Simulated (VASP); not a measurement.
Cost and result of VASP (PAW) for the lattice constant a of ZrN (rock salt). Static lattice. The cost counts the five points of the equation of state, with the same mesh and cut-off at every level. With PBE it took about 90 core-seconds. Times come from single runs on busy shared machines, so they are rough: good to a factor of about 2.

| level | k-mesh | cut-off (eV) | lattice constant a (Å) | cost over PBE |
|---|---|---|---|---|
| LDA | 14×14×14 | 520 | 4.530 | within a factor of 2 |
| PBEsol | 14×14×14 | 520 | 4.556 | within a factor of 2 |
| PBE | 14×14×14 | 520 | 4.597 | reference |
| SCAN | 14×14×14 | 520 | … | … |
| r2SCAN | 14×14×14 | 520 | … | … |

Task: What belongs in the gaps?

Result: 
- SCAN, lattice constant a (Å): 4.583
- SCAN, cost over PBE: about 7 times
- r2SCAN, lattice constant a (Å): 4.589
- r2SCAN, cost over PBE: about 8 times

Left out are levels that failed, ran on another kind of processor or have no fit band path; at most nine are shown.

The compound is ZrN in the rock salt structure.
